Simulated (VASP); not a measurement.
# Sr3Ti2Au8O7 (an interface model) in VASP: relaxation of the atoms with LDA

Aim: the relaxation of the atoms of Sr3Ti2Au8O7 (an interface model) with LDA.

All numbers are computed with VASP 6.6.1; they aren't measurements. Logs are shortened: lines on timing, memory, paths and dates and some standing lists are left out, and cuts for length are marked.

## (1) Starting point

The cell holds a interface, 20 atoms: a = 3.860 Å, b = 3.860 Å, c = 29.387 Å, α = 90.00°, β = 90.00°, γ = 90.00°.

The cell was built by a generator and needn't be a form met in nature.

## (2) Relaxation of the atoms, LDA

The input, INCAR:

```
PREC = Accurate
ENCUT = 520
EDIFF = 1E-6
ISMEAR = 1
SIGMA = 0.1
LREAL = False
LASPH = True
NELM = 120
ALGO = Normal
ISIF = 2
LWAVE = False
LCHARG = False
LDIPOL = True
IDIPOL = 3
DIPOL = 0.5 0.5 0.476
IBRION = 2
NSW = 90
EDIFFG = -0.02
KPAR = 4
```

The input, KPOINTS:

```
Automatic mesh
0
Gamma
  9 9 1
```

The input, POSCAR:

```
Sr3Ti2Au8O7
1.0
    3.8601100000      0.0000000000      0.0000000000
    0.0000000000      3.8601100000      0.0000000000
    0.0000000000      0.0000000000     29.3868899400
Sr O Ti Au
3 7 2 8
Direct
    0.0000000000      0.0000000000      0.2041726800
    0.0000000000      0.0000000000      0.3355275100
    0.0000000000      0.0000000000      0.4668823400
    0.5000000000      0.5000000000      0.2041726800
    0.0000000000      0.5000000000      0.2698500900
    0.5000000000      0.0000000000      0.2698500900
    0.5000000000      0.5000000000      0.3355275100
    0.0000000000      0.5000000000      0.4012049300
    0.5000000000      0.0000000000      0.4012049300
    0.5000000000      0.5000000000      0.4668823400
    0.5000000000      0.5000000000      0.2698500900
    0.5000000000      0.5000000000      0.4012049300
    0.5000000000      0.5000000000      0.5774758800
    0.0000000000      0.0000000000      0.5774758800
    0.0000000000      0.5000000000      0.6502596900
    0.5000000000      0.0000000000      0.6502596900
    0.5000000000      0.5000000000      0.7230435100
    0.0000000000      0.0000000000      0.7230435100
    0.0000000000      0.5000000000      0.7958273200
    0.5000000000      1.0000000000      0.7958273200
```

Potentials or basis: VASP PAW LDA potentials, release 64 (Sr_sv, O, Ti_sv, Au).

Run with:

```console
$ cat potpaw_LDA.64/Sr_sv/POTCAR potpaw_LDA.64/O/POTCAR potpaw_LDA.64/Ti_sv/POTCAR potpaw_LDA.64/Au/POTCAR > POTCAR
$ mpirun -np 4 vasp_std > vasp.out
```

OUTCAR:

```text
PREC = Accurate
   ENCUT = 520
   EDIFF = 1E-6
   ISMEAR = 1
   LREAL = False
   LASPH = True
   NELM = 120
   ISIF = 2
   IBRION = 2
   NSW = 90
   EDIFFG = -0.02

 ion  position               nearest neighbor table
   1  0.000  0.000  0.204-   5 2.73   6 2.73   5 2.73   6 2.73   4 2.73   4 2.73   4 2.73   4 2.73
                            11 3.34  11 3.34  11 3.34  11 3.34   2 3.86
   2  0.000  0.000  0.336-   7 2.73   7 2.73   7 2.73   7 2.73   9 2.73   5 2.73   6 2.73   8 2.73
                             6 2.73   5 2.73   9 2.73   8 2.73  12 3.34  11 3.34  11 3.34  11 3.34
   3  0.000  0.000  0.467-   8 2.73   9 2.73   8 2.73   9 2.73  10 2.73  10 2.73  10 2.73  10 2.73
                            14 3.25  12 3.34  12 3.34  12 3.34  12 3.34   2 3.86  13 4.24  13 4.24
   4  0.500  0.500  0.204-  11 1.93   1 2.73   1 2.73   1 2.73   1 2.73
   5  0.000  0.500  0.270-  11 1.93  11 1.93   1 2.73   1 2.73   2 2.73   2 2.73
   6  0.500  0.000  0.270-  11 1.93  11 1.93   1 2.73   1 2.73   2 2.73   2 2.73
   7  0.500  0.500  0.336-  11 1.93  12 1.93   2 2.73   2 2.73   2 2.73   2 2.73
   8  0.000  0.500  0.401-  12 1.93  12 1.93   3 2.73   3 2.73   2 2.73   2 2.73
   9  0.500  0.000  0.401-  12 1.93  12 1.93   3 2.73   3 2.73   2 2.73   2 2.73
  10  0.500  0.500  0.467-  12 1.93   3 2.73   3 2.73   3 2.73   3 2.73
  11  0.500  0.500  0.270-   4 1.93   5 1.93   6 1.93   6 1.93   5 1.93   7 1.93   1 3.34   1 3.34
                             1 3.34   1 3.34   2 3.34   2 3.34   2 3.34   2 3.34
  12  0.500  0.500  0.401-  10 1.93   9 1.93   8 1.93   9 1.93   8 1.93   7 1.93   3 3.34   3 3.34
                             3 3.34   3 3.34   2 3.34   2 3.34   2 3.34   2 3.34
  13  0.500  0.500  0.577-  14 2.73  14 2.73  14 2.73  14 2.73  16 2.88  16 2.88  15 2.88  15 2.88
                             3 4.24   3 4.24   3 4.24   3 4.24
  14  0.000  0.000  0.577-  13 2.73  13 2.73  13 2.73  13 2.73  15 2.88  16 2.88  16 2.88  15 2.88
                             3 3.25
  15  0.000  0.500  0.650-  16 2.73  16 2.73  16 2.73  16 2.73  14 2.88  13 2.88  13 2.88  14 2.88
                            17 2.88  18 2.88  17 2.88  18 2.88
  16  0.500  0.000  0.650-  15 2.73  15 2.73  15 2.73  15 2.73  14 2.88  14 2.88  13 2.88  13 2.88
                            17 2.88  18 2.88  18 2.88  17 2.88
  17  0.500  0.500  0.723-  18 2.73  18 2.73  18 2.73  18 2.73  20 2.88  20 2.88  19 2.88  19 2.88
                            15 2.88  16 2.88  16 2.88  15 2.88
  18  0.000  0.000  0.723-  17 2.73  17 2.73  17 2.73  17 2.73  19 2.88  20 2.88  20 2.88  19 2.88
                            16 2.88  15 2.88  16 2.88  15 2.88
  19  0.000  0.500  0.796-  20 2.73  20 2.73  20 2.73  20 2.73  18 2.88  17 2.88  17 2.88  18 2.88

  20  0.500  0.000  0.796-  19 2.73  19 2.73  19 2.73  19 2.73  18 2.88  18 2.88  17 2.88  17 2.88

  LATTYP: Found a simple tetragonal cell.
 ALAT       =     3.8601100000
 C/A-ratio  =     7.6129669724

  Lattice vectors:

 A1 = (   3.8601100000,   0.0000000000,   0.0000000000)
 A2 = (   0.0000000000,   3.8601100000,   0.0000000000)
 A3 = (   0.0000000000,   0.0000000000,  29.3868899400)

Analysis of symmetry for initial positions (statically):
=====================================================================
[... 196 lines left out ...]
 Free energy of the ion-electron system (eV)
  ---------------------------------------------------
  ext. energy  EPLUGINS =         0.00000000
  ---------------------------------------------------
  free energy    TOTEN  =      -133.63535587 eV

  energy without entropy =     -133.63641663  energy(sigma->0) =     -133.63570946

------------------------ aborting loop EDIFF was not reached (unconverged)  ----------------------------

  FORCE on cell =-STRESS in cart. coord.  units (eV):
  Direction    XX          YY          ZZ          XY          YZ          ZX
  --------------------------------------------------------------------------------------
  -------------------------------------------------------------------------------------
  Total       -2.3378061     -2.3378061     -1.0511215      0.0000000     -0.0000000      0.0000000
  in kB       -8.5539377     -8.5539377     -3.8460109      0.0000000     -0.0000000      0.0000000
  external PRESSURE =      -6.9846288 kB  Pullay stress =       0.0000000 kB
[... 143 lines left out ...]
  FREE ENERGIE OF THE ION-ELECTRON SYSTEM (eV)
  ---------------------------------------------------
  free  energy   TOTEN  =      -133.8744698077 eV

  energy  without entropy=     -133.8735667446  energy(sigma->0) =     -133.87416879

[... ionic steps 4 to 42 ...]

--------------------------------------- Ionic step       43  -------------------------------------------

 number of electron     184.0000020 magnetization

------------------------ aborting loop because EDIFF is reached ----------------------------------------
[... 103 lines left out ...]
--------------------------------------- Ionic step       45  -------------------------------------------

 number of electron     184.0000019 magnetization

 dipolmoment           0.000000      0.000000      0.222897 electrons x Angstroem

 Free energy of the ion-electron system (eV)
  ---------------------------------------------------
  ext. energy  EPLUGINS =         0.00000000
  ---------------------------------------------------
  free energy    TOTEN  =      -134.17426796 eV

  energy without entropy =     -134.17336944  energy(sigma->0) =     -134.17396845

 E-fermi :   3.1339     XC(G=0):  -8.5012

 val. band max:        3.0550499981   @ k =   0.3333   0.2222   0.0000
 cond. band min:       3.1636054586   @ k =   0.1111   0.1111   0.0000
 fundamental gap:      0.1085554605
 Fermi energy:         3.1339411140

 k-point     1 :       0.0000    0.0000    0.0000
  band No.  band energies     occupation
      1     -53.6596      2.00000
      2     -53.6167      2.00000
      3     -31.2143      2.00000
      4     -30.6720      2.00000
      5     -30.5650      2.00000
      6     -30.3881      2.00000
[... 1594 lines left out ...]
    103       6.2347      0.00000
    104       6.3681      0.00000
 [bands above 104 left out]

------------------------ aborting loop because EDIFF is reached ----------------------------------------

 vacuum level on the upper side and lower side of the slab       (xc-potential included)         1.110        -1.472

  FORCE on cell =-STRESS in cart. coord.  units (eV):
  Direction    XX          YY          ZZ          XY          YZ          ZX
  --------------------------------------------------------------------------------------
  -------------------------------------------------------------------------------------
  Total       -0.5604658     -0.5604658     -0.3091880      0.0000000      0.0000000      0.0000000
  in kB       -2.0507217     -2.0507217     -1.1313064      0.0000000      0.0000000      0.0000000
  external PRESSURE =      -1.7442499 kB  Pullay stress =       0.0000000 kB
[... 35 lines left out ...]
  FREE ENERGIE OF THE ION-ELECTRON SYSTEM (eV)
  ---------------------------------------------------
  free  energy   TOTEN  =      -134.1742679605 eV

  energy  without entropy=     -134.1733694383  energy(sigma->0) =     -134.17396845

 reached required accuracy - stopping structural energy minimisation

 vacuum level on the upper side and lower side of the slab         8.527         5.896
```

Run time: 2.1 h. Hardware: 4 MPI ranks of Intel Xeon 6975P-C (Granite Rapids), shared host; peak memory 0.88 GiB.

What came out:

```
Free energy                  : -134.1743 eV
Energy gained by relaxing    : 26.9 meV/atom
Ionic steps                  : 45
Largest force after relaxing : 0.017 eV/Å
Band gap on the k mesh       : none (metal or under the smearing width)
```

Forces in eV/Å, atoms in the order of the input:
```
Sr   0.000  0.000 -0.002
Sr   0.000  0.000  0.009
Sr   0.000  0.000 -0.012
O    0.000  0.000 -0.001
O    0.000  0.000  0.014
O    0.000  0.000  0.014
O    0.000  0.000 -0.015
O    0.000  0.000 -0.004
O    0.000  0.000 -0.004
O    0.000  0.000  0.017
Ti   0.000  0.000  0.003
Ti   0.000  0.000 -0.011
Au   0.000  0.000 -0.009
Au   0.000  0.000 -0.005
Au   0.000  0.000 -0.004
Au   0.000  0.000 -0.004
Au   0.000  0.000  0.006
Au   0.000  0.000  0.007
Au   0.000  0.000  0.001
Au   0.000  0.000  0.001
```

The path:
```
step  energy change (eV)  largest force (eV/Å)  pressure (GPa)
   1              0.0000                1.5810           -0.70
   3             -0.2391                0.8594           -1.00
   5             -0.3048                0.5022           -1.03
   7             -0.3273                0.4713           -0.89
   9             -0.3377                0.2277           -0.97
  11             -0.3628                0.5597           -1.51
  13             -0.3815                0.1707           -1.83
  15             -0.3873                0.1661           -1.92
  17             -0.4025                0.2369           -1.99
  19             -0.4100                0.8609           -1.67
  21             -0.4278                0.3472           -1.83
  23             -0.4377                0.2218           -1.72
  25             -0.4588                0.2530           -1.61
  27             -0.4624                0.3182           -1.54
  29             -0.4755                0.4820           -1.34
  31             -0.4922                0.3755           -1.08
  33             -0.5127                0.5728           -0.64
  35             -0.5272                0.3280           -0.07
  37             -0.5334                0.1924           -0.18
  39             -0.5371                0.0791           -0.15
  41             -0.5382                0.0375           -0.15
  43             -0.5386                0.0260           -0.16
  45             -0.5389                0.0170           -0.17
```

Final structure:
```
Sr O Ti Au
1.0
     3.86011    0.00000    0.00000
     0.00000    3.86011    0.00000
     0.00000    0.00000   29.38689
Sr O Ti Au
3 7 2 8
Cartesian
  3.8601 0.0000 6.4053
  0.0000 0.0000 10.0869
  0.0000 0.0000 13.7726
  1.9301 1.9301 6.1923
  3.8601 1.9301 8.1299
  1.9301 0.0000 8.1299
  1.9301 1.9301 10.0731
  0.0000 1.9301 12.0008
  1.9301 0.0000 12.0008
  1.9301 1.9301 13.9506
  1.9301 1.9301 8.0909
  1.9301 1.9301 12.0320
  1.9301 1.9301 16.3690
  0.0000 0.0000 16.7737
  0.0000 1.9301 18.7936
  1.9301 0.0000 18.7936
  1.9301 1.9301 20.9547
  0.0000 0.0000 20.9698
  0.0000 1.9301 23.1152
  1.9301 0.0000 23.1152
```

Caveat: semilocal functionals often make such compounds metallic where correlation or magnetic order opens a gap, which also shifts bond lengths. The run has no spin-orbit coupling, so splittings on Au are missing.
